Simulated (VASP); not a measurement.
# La2HfO2 (P6/mmm) in VASP: single point with PBE

Aim: the single point of La2HfO2 with PBE.

All numbers are computed with VASP 6.6.1; they aren't measurements. Logs are shortened: lines on timing, memory, paths and dates and some standing lists are left out, and cuts for length are marked.

## Step 1: The cell of the first run

The structure is hexagonal, space group P6/mmm (No. 191). Conventional cell: a = 5.546 Å, b = 5.546 Å, c = 4.406 Å, α = 90.00°, β = 90.00°, γ = 120.00°. Within 2.9 Å of La (site symmetry -6m2) lie 2 O at 2.20 Å. Hf (site symmetry 6/mmm) has 6 O at 3.20 Å and 12 La at 3.89 Å within 4.2 Å. O (site symmetry -6m2) has 2 La at 2.20 Å within 2.9 Å.

## Step 2: Single point, PBE

Input file POSCAR:

```
La2HfO2
1.0
    5.5459288173      0.0000000000      0.0000000000
   -2.7729644086      4.8029152434      0.0000000000
    0.0000000000      0.0000000000      4.4058279655
La Hf O
2 1 2
Direct
    0.3333333333      0.6666666667      0.5000000000
    0.6666666667      0.3333333333      0.5000000000
    0.0000000000      0.0000000000      0.0000000000
    0.3333333333      0.6666666667      0.0000000000
    0.6666666667      0.3333333333      0.0000000000
```

Input file INCAR.step1:

```
SYSTEM = La2HfO2
PREC = Accurate
ENCUT = 520
EDIFF = 1E-6
ISMEAR = 0
SIGMA = 0.1
LREAL = .FALSE.
LASPH = .TRUE.
NELM = 60
ALGO = Normal
ISIF = 2
LWAVE = .FALSE.
LCHARG = .TRUE.
LMAXMIX = 6
GGA = PE
NBANDS = 30
```

Input file KPOINTS.step1:

```
regular mesh
0
G
  12 12 8
  0 0 0
```

Input file INCAR.step2:

```
SYSTEM = La2HfO2
PREC = Accurate
ENCUT = 520
EDIFF = 1E-6
ISMEAR = -5
SIGMA = 0.1
LREAL = .FALSE.
LASPH = .TRUE.
NELM = 60
ALGO = Normal
ISIF = 2
LWAVE = .FALSE.
LCHARG = .FALSE.
LMAXMIX = 6
GGA = PE
LORBIT = 11
NBANDS = 30
NEDOS = 2001
ICHARG = 11
```

Input file KPOINTS.step2:

```
regular mesh
0
G
  18 18 12
  0 0 0
```

Potentials or basis: VASP PAW PBE potentials, release 64 (La, Hf_pv, O).

Command:

```bash
> cat potpaw_PBE.64/La/POTCAR potpaw_PBE.64/Hf_pv/POTCAR potpaw_PBE.64/O/POTCAR > POTCAR
> cp INCAR.step1 INCAR
> cp KPOINTS.step1 KPOINTS
> mpirun -np 1 vasp_std > vasp.out
> cp INCAR.step2 INCAR
> cp KPOINTS.step2 KPOINTS
> mpirun -np 1 vasp_std > vasp.out
```

OUTCAR:

```text
SYSTEM = La2HfO2
   PREC = Accurate
   ENCUT = 520
   EDIFF = 1E-6
   ISMEAR = -5
   LREAL = .FALSE.
   LASPH = .TRUE.
   NELM = 60
   ISIF = 2
   GGA = PE
   LORBIT = 11
   ICHARG = 11

 ion  position               nearest neighbor table
   1  0.333  0.667  0.500-   4 2.20   4 2.20   2 3.20   2 3.20   2 3.20
   2  0.667  0.333  0.500-   5 2.20   5 2.20   1 3.20   1 3.20   1 3.20
   3  0.000  0.000  0.000-
   4  0.333  0.667  0.000-   1 2.20   1 2.20
   5  0.667  0.333  0.000-   2 2.20   2 2.20

  LATTYP: Found a hexagonal cell.
 ALAT       =     5.5459288173
 C/A-ratio  =     0.7944256247

  Lattice vectors:

 A1 = (   5.5459288173,   0.0000000000,   0.0000000000)
 A2 = (  -2.7729644086,   4.8029152434,   0.0000000000)
 A3 = (   0.0000000000,   0.0000000000,   4.4058279655)

Analysis of symmetry for initial positions (statically):
=====================================================================
 Subroutine PRICEL returns:
 Original cell was already a primitive cell.

 Routine SETGRP: Setting up the symmetry group for a
 hexagonal supercell.

 Subroutine GETGRP returns: Found 24 space group operations
 (whereof 24 operations were pure point group operations)
 out of a pool of 24 trial point group operations.

The static configuration has the point symmetry D_6h.

Analysis of symmetry for dynamics (positions and initial velocities):
=====================================================================
 Subroutine PRICEL returns:
 Original cell was already a primitive cell.

 Routine SETGRP: Setting up the symmetry group for a
 hexagonal supercell.

 Subroutine GETGRP returns: Found 24 space group operations
 (whereof 24 operations were pure point group operations)
 out of a pool of 24 trial point group operations.

The dynamic configuration has the point symmetry D_6h.

 Subroutine INISYM returns: Found 24 space group operations
 (whereof 24 operations are pure point group operations),
 and found     1 'primitive' translations

----------------------------------------------------------------------------------------

                                     Primitive cell

  volume of cell :     117.3564

  direct lattice vectors                    reciprocal lattice vectors
     5.545928817  0.000000000  0.000000000     0.180312448  0.104103440  0.000000000
    -2.772964409  4.802915243  0.000000000     0.000000000  0.208206880  0.000000000
     0.000000000  0.000000000  4.405827966     0.000000000  0.000000000  0.226972094

  length of vectors
     5.545928817  5.545928817  4.405827966     0.208206880  0.208206880  0.226972094

  position of ions in fractional coordinates (direct lattice)
     0.333333333  0.666666667  0.500000000
     0.666666667  0.333333333  0.500000000
     0.000000000  0.000000000  0.000000000
     0.333333333  0.666666667  0.000000000
     0.666666667  0.333333333  0.000000000

  ion indices of the primitive-cell ions
   primitive index   ion index
                 1           1
                 2           2
                 3           3
                 4           4
                 5           5

----------------------------------------------------------------------------------------

 KPOINTS: regular mesh

Automatic generation of k-mesh.
 Grid dimensions read from file:
 generate k-points for:   18   18   12

 Generating k-lattice:

  Cartesian coordinates                     Fractional coordinates (reciprocal lattice)
     0.010017358  0.005783524  0.000000000     0.055555556  0.000000000  0.000000000
     0.000000000  0.011567049  0.000000000     0.000000000  0.055555556  0.000000000
     0.000000000  0.000000000  0.018914341     0.000000000  0.000000000  0.083333333

  Length of vectors
     0.011567049  0.011567049  0.018914341

  Shift w.r.t. Gamma in fractional coordinates (k-lattice)
     0.000000000  0.000000000  0.000000000

 TETIRR: Found   3954 inequivalent tetrahedra from    23328

 Subroutine IBZKPT returns following result:
 ===========================================

 Found    259 irreducible k-points:

 Following reciprocal coordinates:
            Coordinates               Weight
  0.000000  0.000000  0.000000      1.000000
  0.055556  0.000000  0.000000      6.000000
  0.111111  0.000000  0.000000      6.000000
  0.166667 -0.000000  0.000000      6.000000
  0.222222  0.000000  0.000000      6.000000
  0.277778  0.000000  0.000000      6.000000
[... 16 lines left out ...]
  0.333333  0.111111  0.000000     12.000000
  0.388889  0.111111  0.000000     12.000000
 [... further k-points ...]
   k-points           NKPTS =    259   k-points in BZ     NKDIM =    259   number of bands    NBANDS=     30
   number of dos      NEDOS =   2001   number of ions     NIONS =      5
   total plane-waves  NPLWV =  63504
   dimension x,y,z NGX =    42 NGY =   42 NGZ =   36
   dimension x,y,z NGXF=    84 NGYF=   84 NGZF=   72
   ions per type =               2   1   2
   NGX,Y,Z   is equivalent  to a cutoff of  12.59, 12.59, 13.58 a.u.
   NGXF,Y,Z  is equivalent  to a cutoff of  25.18, 25.18, 27.17 a.u.
 SYSTEM =  La2HfO2
   PREC   = accura    normal or accurate (medium, high low for compatibility)
   ISTART =      0    job   : 0-new  1-cont  2-samecut
   ICHARG =     11    charge: 1-file 2-atom 10-const
   ISPIN  =      1    spin polarized calculation?
   LNONCOLLINEAR =      F non collinear calculations
   LSORBIT =      F    spin-orbit coupling
   LASPH  =      T    aspherical Exc in radial PAW
   ENCUT  =  520.0 eV  38.22 Ry    6.18 a.u.  10.31 10.31  8.19*2*pi/ulx,y,z
   NELM   =     60;   NELMIN=  2; NELMDL=  0     # of ELM steps
   EDIFF  = 0.1E-05   stopping-criterion for ELM
   LREAL  =      F    real-space projection
   EDIFFG = 0.1E-04   stopping-criterion for IOM
   NSW    =      0    number of steps for IOM
   IBRION =     -1    ionic relax: 0-MD 1-quasi-New 2-CG
   NFREE  =      0    steps in history (QN), initial steepest desc. (CG)
   ISIF   =      2    stress and relaxation
   ISYM   =      2    0-nonsym 1-usesym 2-fastsym
   POTIM  = 0.5000    time-step for ionic-motion
   TEBEG  =    0.0;   TEEND  =   0.0 temperature during run
   PSTRESS=    0.0 pullay stress
   NELECT =      44.0000    total number of electrons
   NUPDOWN=      -1.0000    fix difference up-down
   EMIN   =  10.00;   EMAX   =-10.00  energy-range for DOS
   EFERMI =   0.00;   METHOD = LEGACY
   ISMEAR =    -5;   SIGMA  =   0.10  broadening in eV -4-tet -1-fermi 0-gaus
   EFERMI_NEDOS =   21; number of points for ismear=-14 and -15
   IALGO  =     38    algorithm
   IMIX   =      4    mixing-type and parameters
     AMIX     =   0.40;   BMIX     =  1.00
     AMIX_MAG =   1.60;   BMIX_MAG =  1.00
  volume/ion in A,a.u.               =      23.47       158.39
  Fermi-wavevector in a.u.,A,eV,Ry     =   1.180475  2.230774 18.960008  1.393521
  Thomas-Fermi vector in A             =   2.316767
   LORBIT       =     11    0 simple, 1 ext, 2 COOP (PROOUT), +10 PAW based schemes
   GGA     = PE    functional components
   LHFCALC =     F    Hartree Fock is set to
   AEXX    =    0.0000 exact exchange contribution
   IVDW    =     0    specifies the selected vdW correction
   LEPSILON=     F    determine dielectric tensor
   LRPA    =     F    only Hartree local field effects (RPA)
 non-spin polarized calculation
 Fermi weights with tetrahedron method with Bloechl corrections
  energy-cutoff  :      520.00
  volume of cell :      117.36
 maximum number of plane-waves:      3190
 NGX is ok and might be reduce to    42

 number of electron      43.9999993 magnetization

 Free energy of the ion-electron system (eV)
  ---------------------------------------------------
  ext. energy  EPLUGINS =         0.00000000
  ---------------------------------------------------
  free energy    TOTEN  =       -34.22542504 eV

  energy without entropy =      -34.22542504  energy(sigma->0) =      -34.22542504

 E-fermi :   6.2167     XC(G=0):  -9.8240

 val. band max:        6.2487080577   @ k =   0.2222   0.1667   0.0000
 cond. band min:       6.1469208150   @ k =   0.2222   0.1111   0.5000
 fundamental gap:     -0.1017872426
 Fermi energy:         6.2167233357

 k-point     1 :       0.0000    0.0000    0.0000
  band No.  band energies     occupation
      1     -26.2640      2.00000
      2     -26.2640      2.00000
      3     -26.1275      2.00000
      4     -25.8313      2.00000
      5     -25.6044      2.00000
      6     -12.0005      2.00000
[... 22 lines left out ...]
     29       7.6792      0.00000
     30       8.2556      0.00000

 k-point     2 :       0.0556    0.0000    0.0000
  band No.  band energies     occupation
      1     -26.2646      2.00000
      2     -26.2640      2.00000
      3     -26.1236      2.00000
      4     -25.8313      2.00000
      5     -25.6082      2.00000
      6     -11.9984      2.00000
[... 22 lines left out ...]
     29       7.6846      0.00000
     30       8.3134      0.00000

 k-point     3 :       0.1111    0.0000    0.0000
  band No.  band energies     occupation
      1     -26.2662      2.00000
      2     -26.2641      2.00000
      3     -26.1122      2.00000
      4     -25.8313      2.00000
      5     -25.6193      2.00000
      6     -11.9921      2.00000
[... 682 lines left out ...]
     29       8.4125      0.00000
     30       8.5562      0.00000

 k-point    24 :       0.3889    0.1111    0.0000
  band No.  band energies     occupation
      1     -26.2731      2.00000
      2     -26.2648      2.00000
      3     -25.9516      2.00000
      4     -25.8312      2.00000
      5     -25.7857      2.00000
      6     -11.8982      2.00000
[... 22 lines left out ...]
     29       8.3485      0.00000
     30       8.5907      0.00000

 [... further k-points ...]

------------------------ aborting loop because EDIFF is reached ----------------------------------------

  FORCE on cell =-STRESS in cart. coord.  units (eV):
  Direction    XX          YY          ZZ          XY          YZ          ZX
  --------------------------------------------------------------------------------------
  -------------------------------------------------------------------------------------
  Total       -0.2117778     -0.2117778     -0.1443340     -0.0000000      0.0000000     -0.0000000
  in kB       -2.8912403     -2.8912403     -1.9704827     -0.0000000      0.0000000     -0.0000000
  external PRESSURE =      -2.5843211 kB  Pullay stress =       0.0000000 kB

 VOLUME and BASIS-vectors are now :
 -----------------------------------------------------------------------------
  energy-cutoff  :      520.00
  volume of cell :      117.36
      direct lattice vectors                 reciprocal lattice vectors
     5.545928817  0.000000000  0.000000000     0.180312448  0.104103440  0.000000000
    -2.772964409  4.802915243  0.000000000     0.000000000  0.208206880  0.000000000
     0.000000000  0.000000000  4.405827966     0.000000000  0.000000000  0.226972094

 POSITION                                       TOTAL-FORCE (eV/Angst)
 -----------------------------------------------------------------------------------
     -0.00000      3.20194      2.20291         0.000000     -0.000000      0.000000
      2.77296      1.60097      2.20291        -0.000000      0.000000      0.000000
      0.00000      0.00000      0.00000         0.000000      0.000000      0.000000
     -0.00000      3.20194      0.00000        -0.000000      0.000000      0.000000
      2.77296      1.60097      0.00000         0.000000     -0.000000      0.000000
 -----------------------------------------------------------------------------------
    total drift:                               -0.000000      0.000000      0.000000

  FREE ENERGIE OF THE ION-ELECTRON SYSTEM (eV)
  ---------------------------------------------------
  free  energy   TOTEN  =       -34.2254250443 eV

  energy  without entropy=      -34.2254250443  energy(sigma->0) =      -34.22542504

 total charge

# of ion       s       p       d       f       tot
--------------------------------------------------
    1        2.040   5.609   0.915   0.294   8.858
    2        2.040   5.609   0.915   0.294   8.858
    3        0.319   6.075   1.306   0.000   7.699
    4        1.591   3.374   0.000   0.000   4.965
    5        1.591   3.374   0.000   0.000   4.965
--------------------------------------------------
tot          7.583  24.039   3.136   0.589  35.346
```

Run time: 28 min. Hardware: 1 thread of Intel Xeon Platinum 8259CL at 2.50GHz (Skylake/Cascade Lake), shared host; peak memory 0.98 GiB.

Results:

```
Valence electrons inside the program's atomic spheres : La 8.86; Hf 7.70; O 4.96
```

Levels at points of the mesh, in eV from the Fermi level:
```tsv
k point	band 19	band 20	band 21	band 22	band 23	band 24	band 25	band 26
(0.00, 0.00, 0.00)	-1.77	-1.60	0.38	0.38	0.58	0.81	0.81	1.36
(0.50, 0.00, 0.00)	-1.72	-1.66	-0.22	-0.18	0.12	0.26	0.59	0.86
(0.00, 0.00, 0.50)	-3.64	-1.50	-1.15	-0.59	-0.59	1.52	1.52	2.05
(0.50, 0.00, 0.50)	-3.49	-0.91	-0.68	-0.65	0.36	0.59	1.19	1.85
```

Caveat: spin-orbit coupling is left out, which moves the levels of the heavy elements.
